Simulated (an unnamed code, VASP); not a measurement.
# BAs in two plane-wave programs

Wanted: the spread between two codes on one cell, functional and k mesh. The cell comes out of the VASP series on this material, whose earlier steps may have relaxed, scaled or displaced it; both programs get it as it stands.

Main program and level: unnamed code; plane waves, with VASP 6.6.1 beside it; single point at PBE and band structure at PBE.

## Step 1: The starting structure

It takes space group F-43m (No. 216, cubic). The conventional cell has a = 4.817 Å, b = 4.817 Å, c = 4.817 Å, α = 90.00°, β = 90.00°, γ = 90.00°. Nearest to B lie 4 As at 2.09 Å. Nearest to As lie 4 B at 2.09 Å. Farther neighbours are not listed.

As a file:

```xyz
2
Lattice="0.0000 2.4085 2.4085 2.4085 0.0000 2.4085 2.4085 2.4085 0.0000" Properties=species:S:1:pos:R:3 pbc="T T T"
B     0.0000    0.0000    0.0000
As    1.2042    1.2042    1.2042
```

## Step 2: VASP: single point, PBE

With cell and atoms fixed, the geometry can't cause a difference; cores, projectors, grids and the points listed under the comparison can.

Lines of VASP's logs that name or quote its potential files are left out.

INCAR

```
SYSTEM = BAs
PREC = Normal
ENCUT = 360
EDIFF = 1E-06
NELM = 120
ISMEAR = 0
SIGMA = 0.03
LREAL = .FALSE.
ALGO = Normal
GGA = PE
NBANDS = 10
LORBIT = 11
LWAVE = .FALSE.
LCHARG = .FALSE.
KPAR = 4
```

POSCAR

```
BAs
1.0
    0.0000000000      2.4084835040      2.4084835040
    2.4084835040      0.0000000000      2.4084835040
    2.4084835040      2.4084835040      0.0000000000
B As
1 1
Direct
    0.0000000000      0.0000000000      0.0000000000
    0.2500000000      0.2500000000      0.2500000000
```

KPOINTS

```
Automatic mesh
0
Gamma
16 16 16
0 0 0
```

Potentials, in the order of the species: B and As (PBE family, release 64).

Run with:

```sh
$ mpirun -np 4 vasp_std
```

Numbers of over 12 decimals in the logs are rounded to 6 here.

Log:

```text
[banner, memory and clock lines left out]
running    4 mpi-ranks, on    1 nodes
 distrk:  each k-point on    1 cores,    4 groups
 distr:  one band on    1 cores,    1 groups

 POSCAR found type information on POSCAR B As
 POSCAR found :  2 types and       2 ions
 LDA part: xc-table for (Slater+PW92), standard interpolation
 POSCAR, INCAR and KPOINTS ok, starting setup
 FFT: planning ... GRIDC
 FFT: planning ... GRID_SOFT
 FFT: planning ... GRID
 WAVECAR not read
 entering main loop
       N       E                     dE             d eps       ncg     rms          rms(c)
DAV:   1     0.699967772193E+01    0.69997E+01   -0.30733E+03  2924   0.525E+02
DAV:   2    -0.115306822017E+02   -0.18530E+02   -0.17762E+02  3940   0.894E+01
DAV:   3    -0.120024111022E+02   -0.47173E+00   -0.47082E+00  3430   0.139E+01
DAV:   4    -0.120036186832E+02   -0.12076E-02   -0.12075E-02  3596   0.797E-01
DAV:   5    -0.120036205557E+02   -0.18725E-05   -0.18722E-05  3446   0.296E-02    0.477E+00
DAV:   6    -0.114691839738E+02    0.53444E+00   -0.15663E+00  3124   0.532E+00    0.233E+00
DAV:   7    -0.114159052707E+02    0.53279E-01   -0.17509E-01  3544   0.218E+00    0.961E-01
DAV:   8    -0.114095054577E+02    0.63998E-02   -0.20158E-02  3214   0.828E-01    0.979E-02
DAV:   9    -0.114097990421E+02   -0.29358E-03   -0.70465E-04  3338   0.164E-01    0.570E-02
DAV:  10    -0.114099671769E+02   -0.16813E-03   -0.22177E-04  3198   0.947E-02    0.134E-02
DAV:  11    -0.114099730978E+02   -0.59209E-05   -0.65613E-06  3688   0.179E-02    0.112E-02
DAV:  12    -0.114099730638E+02    0.34036E-07   -0.29310E-06  3214   0.977E-03
   1 F= -.11409973E+02 E0= -.11409973E+02  d E =-.290540E-15
```

Parts of OUTCAR (step 2):

```text
ion  position               nearest neighbor table
   1  0.000  0.000  0.000-   2 2.09   2 2.09   2 2.09   2 2.09
   2  0.250  0.250  0.250-   1 2.09   1 2.09   1 2.09   1 2.09

  LATTYP: Found a face centered cubic cell.
 ALAT       =     4.8169670080

 Subroutine GETGRP returns: Found 24 space group operations
 (whereof 24 operations were pure point group operations)

The static configuration has the point symmetry T_d .

 Found    145 irreducible k-points:

   k-points           NKPTS =    145   k-points in BZ     NKDIM =    145   number of bands    NBANDS=     10

   dimension x,y,z NGX =    16 NGY =   16 NGZ =   16
   dimension x,y,z NGXF=    32 NGYF=   32 NGZF=   32

   ENCUT  =  360.0 eV  26.46 Ry    5.14 a.u.   5.27  5.27  5.27*2*pi/ulx,y,z

   NELECT =       8.0000    total number of electrons

 k-points in reciprocal lattice and weights: Automatic mesh
   0.00000000  0.00000000  0.00000000       0.000
   0.06250000  0.00000000  0.00000000       0.002
   0.12500000  0.00000000  0.00000000       0.002
   0.18750000  0.00000000  0.00000000       0.002
   0.25000000  0.00000000  0.00000000       0.002
   0.31250000  0.00000000  0.00000000       0.002
   0.37500000  0.00000000  0.00000000       0.002
   0.43750000  0.00000000  0.00000000       0.002
   0.50000000  0.00000000  0.00000000       0.001
[...]
-0.31250000  0.50000000  0.18750000       0.003
  -0.25000000  0.50000000  0.25000000       0.001

 average (electrostatic) potential at core
       1 -27.0985       2 -49.0206

 E-fermi :   6.0047

 k-point     1 :       0.0000    0.0000    0.0000
  band No.  band energies     occupation
      1      -9.3227      2.00000
      2       5.8562      2.00000
      3       5.8563      2.00000
      4       5.8563      2.00000
      5       9.0956      0.00000
      6       9.0956      0.00000
      7       9.0956      0.00000
      8      10.2238      0.00000
      9      15.3167      0.00000
    ...

 k-point     2 :       0.0625    0.0000    0.0000
  band No.  band energies     occupation
      1      -9.2599      2.00000
      2       5.2245      2.00000
      3       5.7307      2.00000
      4       5.7307      2.00000
      5       9.1948      0.00000
      6       9.2601      0.00000
      7       9.2602      0.00000
      8      10.6120      0.00000
      9      15.5755      0.00000
    ...

 k-point     3 :       0.1250    0.0000    0.0000
  band No.  band energies     occupation
      1      -9.0726      2.00000
      2       3.9122      2.00000
      3       5.4293      2.00000
      4       5.4293      2.00000
      5       9.1449      0.00000
      6       9.6579      0.00000
      7       9.6580      0.00000
      8      11.5724      0.00000
      9      16.2401      0.00000
    ...

  Total       -0.0177753     -0.0177753     -0.0177753      0.0000000      0.0000000      0.0000000
  in kB       -1.0192138     -1.0192138     -1.0192138      0.0000000      0.0000000      0.0000000
  external PRESSURE =      -1.0192138 kB  Pullay stress =       0.0000000 kB

  energy-cutoff  :      360.00
  volume of cell :       27.94
      direct lattice vectors                 reciprocal lattice vectors
     0.000000000  2.408483504  2.408483504    -0.207599512  0.207599512  0.207599512
     2.408483504  0.000000000  2.408483504     0.207599512 -0.207599512  0.207599512
     2.408483504  2.408483504  0.000000000     0.207599512  0.207599512 -0.207599512

 POSITION                                       TOTAL-FORCE (eV/Angst)
 -----------------------------------------------------------------------------------
      0.00000      0.00000      0.00000         0.000000     -0.000000     -0.000000
      1.20424      1.20424      1.20424        -0.000000      0.000000      0.000000
 -----------------------------------------------------------------------------------
    total drift:                                0.000000      0.000000     -0.000000

  FREE ENERGIE OF THE ION-ELECTRON SYSTEM (eV)
  ---------------------------------------------------
  free  energy   TOTEN  =       -11.4099730638 eV

  energy  without entropy=      -11.4099730638  energy(sigma->0) =      -11.40997306

 total charge
# of ion       s       p       d       tot
------------------------------------------
    1        0.658   1.154   0.000   1.812
    2        1.174   1.642   0.084   2.899
--------------------------------------------------
tot          1.832   2.796   0.084   4.711

[... 3 further parts left out ...]
```

The run ends at a pressure of -0.10 GPa.

## Step 3: unnamed code: single point, PBE

The unnamed code runs on its default PAW (the set named soft_2) files.

The same cell, functional, mesh and smearing now go to the unnamed code, which takes its cutoff from its data sets.

input.yaml

```yaml
crystal:
  lattice:
    - [0.0, 2.408483504, 2.408483504]
    - [2.408483504, 0.0, 2.408483504]
    - [2.408483504, 2.408483504, 0.0]
  atoms:
    - { symbol: B, position: [0.0, 0.0, 0.0] }
    - { symbol: As, position: [0.25, 0.25, 0.25] }
hamiltonian:
  xc: pbe
  pseudopotentials: { kind: paw }
kpoints:
  mp_grid: { grid: [16, 16, 16] }
scf:
  occupations: { method: gaussian, width: 0.03 }
  n_extra_bands: 4
output:
  forces: true
  stress: true
  eigenvalues: true
```

Run with:

```sh
$ dft run input.yaml --threads 8 --pin off --max-ram 18432MiB --backend cpu --events-out ev --progress --plain --runs-dir out
```

Log:

```text
scf.n_extra_bands = 4 over 9 filled bands (N_el = 18.0): the run solves 13 bands
Engine: dft, aarch64-unknown-linux-gnu
Pseudopotentials: kind: paw
Pseudopotential: B, paw, valence charge 3, recommended cutoff 420 eV (normal), B.paw
Pseudopotential: As, paw, valence charge 15, recommended cutoff 420 eV (normal), As.paw
Functional definition: PBE
  parameter kappa = 0.804
  parameter beta = 0.066725
  exchange = pbe_x(kappa = kappa, mu = beta*pi^2/3)
  correlation = pbe_c(beta = beta)
Crystal: 2 atoms, lattice volume = 27.942 Å³
Basis set: ecut = 420 eV, 537 PW (Γ), exchange–correlation on 48×48×48 points (8 copies of the dense FFT grid, shifted against one another)
Bands: 13, of which v1, the nominal top of the filled ones, is band 9 counted from 1 (8 counted from 0)
Symmetry: 24 space group operations
Space group: F-43m (ITA 216), of the structure as read, at distance tolerance 3.0e-5 Å
k-points: 145 of 4096 (time reversal used)
Non-local potential: B, projectors of the file, l = 0: 2, l = 1: 2, l = 2: 1
Non-local potential: As, projectors of the file, l = 0: 2, l = 1: 2, l = 2: 3, l = 3: 1
PAW form: soft (Blöchl's): semilocal exchange-correlation on the pseudo side does not see the compensation charge
PAW one-centre angular grid: B, 110 points (default); XC on 64 Gauss nodes
PAW one-centre angular grid: As, 590 points (default); XC on 64 Gauss nodes
Initial density: superposition of atomic densities (neutral atoms: chi_scale 0, normalization atom), corrected by the library's trained network
Initial wavefunctions: pseudopotential atomic-orbital guess
Functional: x = pbe(κ = 0.804, μ = 0.219515), c = pbe(β = 0.066725)
SCF iter   1: F=—  HF=-5012.105039 eV  |F-HF|=—  |Δ(HF+E_count)|=         —  Δρ=7.15e-4  dr2=6.55e-5  ethr=1.77e-3  ⟨swp⟩=5.8  Hψ=10757  notcnv=0
preconditioner: auto → none  [insulator: Δε(μ)=1.222 eV  Ē_g=12.216 eV  σ=0.030 eV  W_gap=1.00  n_scr=8 (ndim 8)  ℏωp=19.9 eV  f_vac=0.001  D(μ)=0.00/eV (n_scr^D=0)  ε∞_Penn≈3.6]
SCF iter   2: F=—  HF=-5012.105082 eV  |F-HF|=—  |Δ(HF+E_count)|=   4.34e-5  Δρ=4.17e-4  dr2=2.89e-5  ethr=3.64e-7  ⟨swp⟩=2.8  Hψ=4501  notcnv=0
SCF iter   3: F=—  HF=-5012.105102 eV  |F-HF|=—  |Δ(HF+E_count)|=   1.95e-5  Δρ=2.40e-4  dr2=4.12e-6  ethr=1.61e-7  ⟨swp⟩=3.0  Hψ=3253  notcnv=0
SCF iter   4: F=—  HF=-5012.105128 eV  |F-HF|=—  |Δ(HF+E_count)|=   2.61e-5  Δρ=5.76e-5  dr2=1.33e-6  ethr=2.29e-8  ⟨swp⟩=2.0  Hψ=3190  notcnv=0
SCF iter   5: F=—  HF=-5012.105127 eV  |F-HF|=—  |Δ(HF+E_count)|=   6.44e-7  Δρ=1.67e-5  dr2=1.00e-7  ethr=7.39e-9  ⟨swp⟩=2.1  Hψ=3149  notcnv=0
SCF iter   6: F=-5012.105127 eV  HF=-5012.105127 eV  |F-HF|=2.12e-8  |Δ(HF+E_count)|=   2.51e-8  Δρ=7.04e-6  dr2=1.66e-8  ethr=5.56e-10  ⟨swp⟩=4.0  Hψ=5497  notcnv=0
SCF 1 converged in 6 iterations: F = -5012.105127 eV  dr2 = 1.66e-8
  greatest PAW one-centre occupation: 0.999 electrons in one spin orbital (limit 2), on the As atom at site 1 (counted from 0), in its partial waves of l = 2
SCF converged after 6 iterations
Free energy (F): -5012.105127 eV
Harris-Foulkes:  -5012.105127 eV  (|F-HF|=2.12e-8)
Internal energy: -5012.105127 eV  (E = F + TS)
E sigma→0 (E₀):  -5012.105127 eV
Fermi energy:    11.341034 eV
--- Per-component energies (eV) ---
  E_band       = -216.255335
  E_kinetic    = 150.988515
  E_local      = -1715.790749  (includes V_loc(G=0)·N_el)
  E_nonlocal   = -657.836855
  E_hartree    = 948.294009
  E_xc         = -111.032549
  E_vxc        = -117.136206  (∫ρ·V_xc dr)
  E_paw        = -1915.271490  (= ΣΔE_a)
  E_vpaw       = 226.937015  (= ΣTr[D̂ρ^β])
  E_aug_tail   = 0.000007  (compensation charges beyond the density's cutoff)
  E_ewald      = -1711.456015
  E_smearing   = -0.000000  (= −TS)
  E_closure    = 0.000000  (closes the sum)
  Σ components = -5012.105127   (vs F -5012.105127, Δ=0.00e0)
--- Forces (eV/Å), atoms counted from 1 ---
  atom   1  B      0.00000000    -0.00000000     0.00000000
  atom   2  As    -0.00000000    -0.00000000     0.00000000
  max |Σ_I F_I| component: 5.54e-16 eV/Å
--- Stress (GPa, compression-positive) ---
       -0.620386      -0.000000      -0.000000
       -0.000000      -0.620386       0.000000
       -0.000000       0.000000      -0.620386
  P = ⅓ Tr σ = -0.6204 GPa (-6.204 kbar)
--- Band table (eV; the first three rows and the last of 145) ---
  k-point 0: bands = [... 5 lower, -4.4471, 10.7308, 10.7308, 10.7308, 13.9809, 13.9809, 13.9809, 15.0892]
  k-point 1: bands = [... 5 lower, -4.3842, 10.1004, 10.6060, 10.6060, 14.0779, 14.1454, 14.1454, 15.4802]
  k-point 2: bands = [... 5 lower, -4.1969, 8.7896, 10.3055, 10.3055, 14.0248, 14.5432, 14.5432, 16.4457]
  k-point 144: bands = [... 5 lower, -0.2474, 2.7918, 5.4011, 5.6898, 15.9905, 16.5359, 17.4923, 17.6225]
```

Run time: 1.3 s. Hardware: 8 threads of Arm Neoverse N1, shared host; peak memory 0.39 GiB.

The run ends at a pressure of -0.62 GPa.

## Step 4: Differences

Known differences besides the PAW data sets themselves: the data sets hold 18 valence electrons in the unnamed code (default PAW (the set named soft_2) files) and 8 in VASP; the cutoff is 420 eV in the unnamed code and 360 eV in VASP (PREC = Normal); VASP leaves aspherical gradient terms in its spheres out (LASPH is not set), the unnamed code keeps them. Total energies have different zeros and are not compared.

Both answers:

```csv
quantity,unnamed code,VASP,difference
pressure (GPa),-0.62,-0.10,-0.52
gap on the k mesh (eV),1.221,1.208,+0.013
```

The unnamed code's pressure holds a Pulay correction of 0.10 GPa; VASP's holds none.

## Step 5: What moves the difference

An all-electron run, which needs no data sets, serves as referee.

| run | difference in gap on the k mesh (eV) |
| --- | --- |
| as above | 0.013 |
| unnamed code's all-electron LAPW method | 0.015 |

The further unnamed-code run took 11 s on 8 threads of Arm Neoverse N1, shared host.

## Step 6: VASP: band structure, PBE

Levels along a path test the potential and the projectors away from the mesh points.

INCAR

```
SYSTEM = BAs
PREC = Normal
ENCUT = 360
EDIFF = 1E-06
NELM = 120
ISMEAR = 0
SIGMA = 0.03
LREAL = Auto
ALGO = Fast
GGA = PE
NBANDS = 54
LORBIT = 11
LWAVE = .FALSE.
LCHARG = .TRUE.
KPAR = 4
IDIPOL = 3
LDIPOL = .TRUE.
DIPOL = 0.5 0.5 0.5
LVHAR = .TRUE.
LVACPOTAV = .TRUE.
NEDOS = 1500
```

POSCAR

```
BAs
1.0
    3.4061100361      0.0000000000      0.0000000000
    0.0000000000      4.8169670080      0.0000000000
    0.0000000000      0.0000000000     29.6244401444
B As
9 9
Direct
    0.0000000000      0.0518304601      0.2826004210
    0.5000000000      0.4907544117      0.3266081595
    0.0000000000      0.9930474695      0.3851159957
    0.5000000000      0.4917196189      0.4422832037
    0.0000000000      0.9924799998      0.5000000000
    0.5000000000      0.4917196189      0.5577167963
    0.0000000000      0.9930474695      0.6148840043
    0.5000000000      0.4907544117      0.6733918405
    0.0000000000      0.0518304601      0.7173995790
    0.0000000000      0.7360766841      0.3270410621
    0.5000000000      0.2593455053      0.2638241360
    0.0000000000      0.7420174434      0.4424350038
    0.5000000000      0.2426185782      0.3843439957
    0.0000000000      0.7420174434      0.5575649962
    0.5000000000      0.2426996577      0.5000000000
    0.0000000000      0.7360766841      0.6729589379
    0.5000000000      0.2426185782      0.6156560043
    0.5000000000      0.2593455053      0.7361758640
```

KPOINTS

```
Automatic mesh
0
Gamma
7 5 1
0 0 0
```

KPOINTS_OPT

```
Line mode
14
Line-mode
Reciprocal
  0.00000000   0.00000000   0.00000000 GAMMA
  0.50000000   0.00000000   0.00000000 X

  0.50000000   0.00000000   0.00000000 X
  0.50000000   0.50000000   0.00000000 S

  0.50000000   0.50000000   0.00000000 S
  0.00000000   0.50000000   0.00000000 Y

  0.00000000   0.50000000   0.00000000 Y
  0.00000000   0.00000000   0.00000000 GAMMA

  0.00000000   0.00000000   0.00000000 GAMMA
  0.50000000   0.50000000   0.00000000 S
```

Run with:

```sh
$ mpirun -np 4 vasp_std
```

Log:

```text
[banner, memory and clock lines left out]
running    4 mpi-ranks, on    1 nodes
[...]
LDA part: xc-table for (Slater+PW92), standard interpolation
 POSCAR, INCAR and KPOINTS ok, starting setup
[...]
entering main loop
       N       E                     dE             d eps       ncg     rms          rms(c)
DAV:   1     0.319498271570E+03    0.31950E+03   -0.22455E+04  1304   0.802E+02
DAV:   2    -0.678902482100E+02   -0.38739E+03   -0.36911E+03  1686   0.181E+02
DAV:   3    -0.103322308557E+03   -0.35432E+02   -0.34836E+02  1600   0.575E+01
DAV:   4    -0.104396470697E+03   -0.10742E+01   -0.10691E+01  1872   0.101E+01
[...]
RMM:  21    -0.996826677373E+02   -0.13129E-04   -0.75112E-07  1084   0.139E-03    0.287E-04
RMM:  22    -0.996826688334E+02   -0.10961E-05   -0.72669E-08   678   0.739E-04    0.128E-04
RMM:  23    -0.996826697368E+02   -0.90338E-06   -0.57492E-08   666   0.708E-04
|                                                                             |
[...]
|     workfunction values.                                                    |
|                                                                             |

   1 F= -.99682670E+02 E0= -.99682670E+02  d E =-.753908E-11
 Start KPOINTS_OPT (optional k-point list driver)
k-point batch [1-12\70]
       N       E                     dE             ncg
DAV:   1     0.325953628422E+02   -0.85247E+04     1296
DAV:   2    -0.439707186135E+04   -0.44297E+04     1664
DAV:   3    -0.482397467229E+04   -0.42690E+03     1584
DAV:   4    -0.483854664097E+04   -0.14572E+02     1880
[...]
DAV:   8    -0.483882899947E+04   -0.28461E-04     1816
DAV:   9    -0.483882900085E+04   -0.13786E-05     1322
DAV:  10    -0.483882900100E+04   -0.14993E-06     1072
[...]
k-point batch [61-70\70]
       N       E                     dE             ncg
DAV:   1     0.111314492896E+03   -0.14880E+05     1080
DAV:   2    -0.355302477573E+04   -0.36643E+04     1486
DAV:   3    -0.387222559506E+04   -0.31920E+03     1312
DAV:   4    -0.388091149271E+04   -0.86859E+01     1512
[...]
DAV:   8    -0.388113629014E+04   -0.23343E-04     1448
DAV:   9    -0.388113629141E+04   -0.12705E-05     1144
DAV:  10    -0.388113629155E+04   -0.14319E-06      992
```

From OUTCAR (step 6):

```text
  Total       -2.1854837      0.7374269     -0.8880885      0.0000000      0.0000000      0.0000000
  in kB       -7.2040325      2.4307877     -2.9274153      0.0000000      0.0000000      0.0000000
  external PRESSURE =      -2.5668867 kB  Pullay stress =       0.0000000 kB

 POSITION                                       TOTAL-FORCE (eV/Angst)
 -----------------------------------------------------------------------------------
      0.00000      0.24967      8.37188        -0.000000     -0.001217      0.007873
      1.70306      2.36395      9.67558         0.000000     -0.000482      0.007965
      0.00000      4.78348     11.40885        -0.000000     -0.008029      0.001678
      1.70306      2.36860     13.10239         0.000000      0.001530     -0.000048
      0.00000      4.78074     14.81222        -0.000000      0.008501      0.000000
      1.70306      2.36860     16.52205         0.000000      0.001530      0.000048
      0.00000      4.78348     18.21559        -0.000000     -0.008029     -0.001678
      1.70306      2.36395     19.94886         0.000000     -0.000482     -0.007965
      0.00000      0.24967     21.25256        -0.000000     -0.001217     -0.007873
      0.00000      3.54566      9.68841         0.000000      0.014034      0.015585
      1.70306      1.24926      7.81564        -0.000000     -0.007024      0.002308
      0.00000      3.57427     13.10689         0.000000      0.002726      0.002702
      1.70306      1.16869     11.38598        -0.000000     -0.003430      0.001216
      0.00000      3.57427     16.51755         0.000000      0.002726     -0.002702
[...]
-----------------------------------------------------------------------------------
    total drift:                                0.000000      0.047702      0.000004

  FREE ENERGIE OF THE ION-ELECTRON SYSTEM (eV)
  ---------------------------------------------------
  free  energy   TOTEN  =       -99.6826697368 eV

  energy  without entropy=      -99.6826697368  energy(sigma->0) =      -99.68266974

[... 3 further parts left out ...]
[key lines of the parts left out:]
E-fermi :   0.6260
```

(Part 1 of 2 ends here.)

[Lines on the potential files, build, host, timing and source positions are cut from VASP's logs without a mark.]

[Logs are printed without paths, hosts, clocks, repeated set-up lines and the standing remarks that a program may print on its own settings, such as how far it seeks lower states.]

[Hosts, paths, dates, database ids (printed as entryN), source tags and the programs' standing remarks are cut or masked in the printed files.]
